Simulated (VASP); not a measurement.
# YP2 (P1) in VASP: single point with LDA

Aim: the single point of YP2 with LDA.

Everything below comes from runs of VASP 6.6.1. Logs are shortened: lines on timing, memory, paths and dates and some standing lists are left out, and cuts for length are marked.

### 1 The crystal as given

The typed cell holds 3 atoms: a = 4.256 Å, b = 4.370 Å, c = 4.706 Å, α = 62.76°, β = 67.61°, γ = 91.88°.

The cell was built by a generator and needn't be a form met in nature.

### 2 Single point, LDA

INCAR

```
SYSTEM = YP2
  PREC = Accurate
  ENCUT = 520
  EDIFF = 1E-6
  ISMEAR = -1
  SIGMA = 0.1
  LREAL = .False.
  LASPH = .True.
  NELM = 100
  ALGO = Fast
  ISIF = 2
  LWAVE = .False.
  LCHARG = .False.
  GGA = CA
  NBANDS = 18
```

KPOINTS

```
Automatic mesh
0
Gamma
  5 5 5
  0 0.5 0
```

POSCAR

```
YP2
1.0
   -0.0703283300      4.2524506800      0.1529215500
    4.3696882300     -0.0703283300     -0.0214108000
    2.1676964100      1.9623853800     -3.6876422500
Y P
1 2
Direct
    0.9633370000      0.9845010000      0.0060650000
    0.4152750000      0.4206720000      0.2248470000
    0.6425410000      0.6206880000      0.7539760000
```

Potentials or basis: VASP PAW LDA potentials, release 64 (Y_sv, P).

Launch:

```bash
cat potpaw_LDA.64/Y_sv/POTCAR potpaw_LDA.64/P/POTCAR > POTCAR
mpirun -np 1 vasp_std > vasp.out
```

OUTCAR:

```text
SYSTEM = YP2
   PREC = Accurate
   ENCUT = 520
   EDIFF = 1E-6
   ISMEAR = -1
   LREAL = .False.
   LASPH = .True.
   NELM = 100
   ISIF = 2
   GGA = CA

 ion  position               nearest neighbor table
   1  0.963  0.985  0.006-   3 2.80   2 2.84   3 2.94   2 2.97   3 3.08   2 3.21   2 3.22   3 3.37
                             2 3.38   3 3.42
   2  0.415  0.421  0.225-   3 1.77   1 2.84   1 2.97   1 3.21   1 3.22   1 3.38
   3  0.643  0.621  0.754-   2 1.77   1 2.80   1 2.94   1 3.08   1 3.37   1 3.42

  LATTYP: Found a triclinic cell.
 ALAT       =     4.3703065938
 B/A-ratio  =     1.4184905117
 C/A-ratio  =     2.2645892800
 COS(alpha) =     0.0031179738
 COS(beta)  =     0.6373416236
 COS(gamma) =     0.7274774089

  Lattice vectors:

 A1 = (  -4.3696882300,   0.0703283300,   0.0214108000)
 A2 = (  -4.4400165600,   4.3227790100,   0.1743323500)
 A3 = (  -6.4310233900,  -6.4018593200,  -3.9506637500)

Analysis of symmetry for initial positions (statically):
=====================================================================
 Subroutine PRICEL returns:
 Original cell was already a primitive cell.

 Routine SETGRP: Setting up the symmetry group for a
 triclinic supercell.

 Subroutine GETGRP returns: Found  1 space group operations
 (whereof  1 operations were pure point group operations)
 out of a pool of  2 trial point group operations.

The static configuration has the point symmetry C_1 .

Analysis of symmetry for dynamics (positions and initial velocities):
=====================================================================
 Subroutine PRICEL returns:
 Original cell was already a primitive cell.

 Routine SETGRP: Setting up the symmetry group for a
 triclinic supercell.

 Subroutine GETGRP returns: Found  1 space group operations
 (whereof  1 operations were pure point group operations)
 out of a pool of  2 trial point group operations.

The dynamic configuration has the point symmetry C_1 .

 Subroutine INISYM returns: Found  1 space group operations
 (whereof  1 operations are pure point group operations),
 and found     1 'primitive' translations

----------------------------------------------------------------------------------------

                                     Primitive cell

  volume of cell :      69.6394

  direct lattice vectors                    reciprocal lattice vectors
    -0.070328330  4.252450680  0.152921550     0.004327464  0.230723348  0.125323641
     4.369688230 -0.070328330 -0.021410800     0.229490899 -0.001035933  0.134349718
     2.167696410  1.962385380 -3.687642250    -0.001152992  0.009573801 -0.266759025

  length of vectors
     4.255780523  4.370306594  4.706226670     0.262598563  0.265926668  0.266933258

  position of ions in fractional coordinates (direct lattice)
     0.963337000  0.984501000  0.006065000
     0.415275000  0.420672000  0.224847000
     0.642541000  0.620688000  0.753976000

  ion indices of the primitive-cell ions
   primitive index   ion index
                 1           1
                 2           2
                 3           3

----------------------------------------------------------------------------------------

 KPOINTS: Automatic mesh

Automatic generation of k-mesh.
 Grid dimensions read from file:
 generate k-points for:    5    5    5

 Generating k-lattice:

  Cartesian coordinates                     Fractional coordinates (reciprocal lattice)
     0.000865493  0.046144670  0.025064728     0.200000000  0.000000000  0.000000000
     0.045898180 -0.000207187  0.026869944     0.000000000  0.200000000 -0.000000000
    -0.000230598  0.001914760 -0.053351805    -0.000000000  0.000000000  0.200000000

  Length of vectors
     0.052519713  0.053185334  0.053386652

  Shift w.r.t. Gamma in fractional coordinates (k-lattice)
     0.000000000  0.500000000  0.000000000

 Subroutine IBZKPT returns following result:
 ===========================================

 Found     63 irreducible k-points:

 Following reciprocal coordinates:
            Coordinates               Weight
  0.000000  0.100000  0.000000      2.000000
  0.200000  0.100000  0.000000      2.000000
  0.400000  0.100000  0.000000      2.000000
 -0.400000  0.100000 -0.000000      2.000000
 -0.200000  0.100000 -0.000000      2.000000
  0.000000  0.300000  0.000000      2.000000
[... 16 lines left out ...]
 -0.200000  0.300000  0.200000      2.000000
 -0.000000  0.500000  0.200000      2.000000
 [... further k-points ...]
   k-points           NKPTS =     63   k-points in BZ     NKDIM =     63   number of bands    NBANDS=     18
   number of dos      NEDOS =    301   number of ions     NIONS =      3
   total plane-waves  NPLWV =  41472
   dimension x,y,z NGX =    32 NGY =   36 NGZ =   36
   dimension x,y,z NGXF=    64 NGYF=   72 NGZF=   72
   ions per type =               1   2
   NGX,Y,Z   is equivalent  to a cutoff of  12.50, 13.69, 12.72 a.u.
   NGXF,Y,Z  is equivalent  to a cutoff of  25.00, 27.39, 25.43 a.u.
 SYSTEM =  YP2
   PREC   = accura    normal or accurate (medium, high low for compatibility)
   ISTART =      0    job   : 0-new  1-cont  2-samecut
   ICHARG =      2    charge: 1-file 2-atom 10-const
   ISPIN  =      1    spin polarized calculation?
   LNONCOLLINEAR =      F non collinear calculations
   LSORBIT =      F    spin-orbit coupling
   LASPH  =      T    aspherical Exc in radial PAW
   ENCUT  =  520.0 eV  38.22 Ry    6.18 a.u.   7.91  8.13  8.75*2*pi/ulx,y,z
   NELM   =    100;   NELMIN=  2; NELMDL= -5     # of ELM steps
   EDIFF  = 0.1E-05   stopping-criterion for ELM
   LREAL  =      F    real-space projection
   EDIFFG = 0.1E-04   stopping-criterion for IOM
   NSW    =      0    number of steps for IOM
   IBRION =     -1    ionic relax: 0-MD 1-quasi-New 2-CG
   NFREE  =      0    steps in history (QN), initial steepest desc. (CG)
   ISIF   =      2    stress and relaxation
   ISYM   =      2    0-nonsym 1-usesym 2-fastsym
   POTIM  = 0.5000    time-step for ionic-motion
   TEBEG  =    0.0;   TEEND  =   0.0 temperature during run
   PSTRESS=    0.0 pullay stress
   NELECT =      21.0000    total number of electrons
   NUPDOWN=      -1.0000    fix difference up-down
   EMIN   =  10.00;   EMAX   =-10.00  energy-range for DOS
   EFERMI =   0.00;   METHOD = LEGACY
   ISMEAR =    -1;   SIGMA  =   0.10  broadening in eV -4-tet -1-fermi 0-gaus
   EFERMI_NEDOS =   21; number of points for ismear=-14 and -15
   IALGO  =     68    algorithm
   IMIX   =      4    mixing-type and parameters
     AMIX     =   0.40;   BMIX     =  1.00
     AMIX_MAG =   1.60;   BMIX_MAG =  1.00
  volume/ion in A,a.u.               =      23.21       156.65
  Fermi-wavevector in a.u.,A,eV,Ry     =   1.097816  2.074572 16.397744  1.205200
  Thomas-Fermi vector in A             =   2.234183
   LORBIT       =      0    0 simple, 1 ext, 2 COOP (PROOUT), +10 PAW based schemes
   GGA     = CA    functional components
   LHFCALC =     F    Hartree Fock is set to
   AEXX    =    0.0000 exact exchange contribution
   IVDW    =     0    specifies the selected vdW correction
   LEPSILON=     F    determine dielectric tensor
   LRPA    =     F    only Hartree local field effects (RPA)
 non-spin polarized calculation
 RMM-DIIS sequential band-by-band and
  energy-cutoff  :      520.00
  volume of cell :       69.64
 maximum number of plane-waves:      1890
   NGX = 15   NGY = 17   NGZ = 17

 number of electron      21.0000001 magnetization

 Free energy of the ion-electron system (eV)
  ---------------------------------------------------
  ext. energy  EPLUGINS =         0.00000000
  ---------------------------------------------------
  free energy    TOTEN  =       -19.25428816 eV

  energy without entropy =      -19.18688320  energy(sigma->0) =      -19.22058568

 E-fermi :   5.1877     XC(G=0):  -9.8626

 val. band max:        5.1717519092   @ k =  -0.0000  -0.3000   0.4000
 cond. band min:       5.1886544473   @ k =   0.2000   0.3000   0.2000
 fundamental gap:      0.0169025382
 Fermi energy:         5.1877362111

 k-point     1 :       0.0000    0.1000    0.0000
  band No.  band energies     occupation
      1     -38.1816      2.00000
      2     -18.3265      2.00000
      3     -18.2986      2.00000
      4     -18.2135      2.00000
      5      -9.4306      2.00000
      6      -1.8616      2.00000
[... 10 lines left out ...]
     17      10.3839      0.00000
     18      10.8642      0.00000

 k-point     2 :       0.2000    0.1000    0.0000
  band No.  band energies     occupation
      1     -38.1804      2.00000
      2     -18.3292      2.00000
      3     -18.3247      2.00000
      4     -18.2191      2.00000
      5      -9.2618      2.00000
      6      -2.5638      2.00000
[... 10 lines left out ...]
     17       9.0032      0.00000
     18      11.3419      0.00000

 k-point     3 :       0.4000    0.1000    0.0000
  band No.  band energies     occupation
      1     -38.1788      2.00000
      2     -18.3735      2.00000
      3     -18.3204      2.00000
      4     -18.2222      2.00000
      5      -9.0462      2.00000
      6      -3.0005      2.00000
[... 10 lines left out ...]
     17       9.6536      0.00000
     18      10.6890      0.00000

 k-point     4 :      -0.4000    0.1000   -0.0000
  band No.  band energies     occupation
      1     -38.1790      2.00000
      2     -18.3716      2.00000
      3     -18.3185      2.00000
      4     -18.2190      2.00000
      5      -9.0955      2.00000
      6      -2.7872      2.00000
[... 375 lines left out ...]
      4     -18.2225      2.00000
      5      -9.0620      2.00000
      6      -2.9127      2.00000
[... 10 lines left out ...]
     17       9.2600      0.00000
     18      11.1350      0.00000

 k-point    23 :      -0.2000    0.3000    0.2000
  band No.  band energies     occupation
      1     -38.1794      2.00000
      2     -18.3619      2.00000
      3     -18.3179      2.00000
      4     -18.2196      2.00000
      5      -9.1601      2.00000
      6      -2.8310      2.00000
[... 10 lines left out ...]
     17       9.8489      0.00000
     18      10.1394      0.00000

 k-point    24 :      -0.0000    0.5000    0.2000
  band No.  band energies     occupation
      1     -38.1792      2.00000
      2     -18.3902      2.00000
      3     -18.2960      2.00000
      4     -18.2313      2.00000
      5      -9.0273      2.00000
      6      -2.7731      2.00000
[... 10 lines left out ...]
     17       9.4877      0.00000
     18      10.6834      0.00000

 [... further k-points ...]

------------------------ aborting loop because EDIFF is reached ----------------------------------------

  FORCE on cell =-STRESS in cart. coord.  units (eV):
  Direction    XX          YY          ZZ          XY          YZ          ZX
  --------------------------------------------------------------------------------------
  -------------------------------------------------------------------------------------
  Total       -4.6224646     -4.6133400     14.3758987      0.7865989      0.4746571     -1.9738661
  in kB     -106.3479636   -106.1380355    330.7429410     18.0970975     10.9203254    -45.4122764
  external PRESSURE =      39.4189806 kB  Pullay stress =       0.0000000 kB

 VOLUME and BASIS-vectors are now :
 -----------------------------------------------------------------------------
  energy-cutoff  :      520.00
  volume of cell :       69.64
      direct lattice vectors                 reciprocal lattice vectors
    -0.070328330  4.252450680  0.152921550     0.004327464  0.230723348  0.125323641
     4.369688230 -0.070328330 -0.021410800     0.229490899 -0.001035933  0.134349718
     2.167696410  1.962385380 -3.687642250    -0.001152992  0.009573801 -0.266759025

 POSITION                                       TOTAL-FORCE (eV/Angst)
 -----------------------------------------------------------------------------------
      4.24736      4.03921      0.10387         0.108501      0.077984      0.107694
      2.29640      2.17759     -0.77466         1.162578     -0.370502    -10.859936
      4.30142      4.16831     -2.69542        -1.271079      0.292517     10.752242
 -----------------------------------------------------------------------------------
    total drift:                               -0.000085     -0.000046     -0.000154

  FREE ENERGIE OF THE ION-ELECTRON SYSTEM (eV)
  ---------------------------------------------------
  free  energy   TOTEN  =       -19.2542881628 eV

  energy  without entropy=      -19.1868831984  energy(sigma->0) =      -19.22058568
```

It took 2.3 min on 1 thread of AMD EPYC 7R13 (Zen 3), shared host; peak memory 0.2 GiB.

What came out:

| Item | Value |
| --- | --- |
| Free energy | -19.2543 eV |
| Pressure | 3.9 GPa |
| Largest force | 10.928 eV/Å |
| Band gap on the k mesh | none (metal or under the smearing width) |

Forces on the atoms (eV/Å):
```
Y     0.109   0.078   0.108
P     1.163  -0.371 -10.860
P    -1.271   0.293  10.752
```

Caveat: forces of over 1 eV/Å show positions far from the minimum, so gaps and moduli don't describe the material at rest.
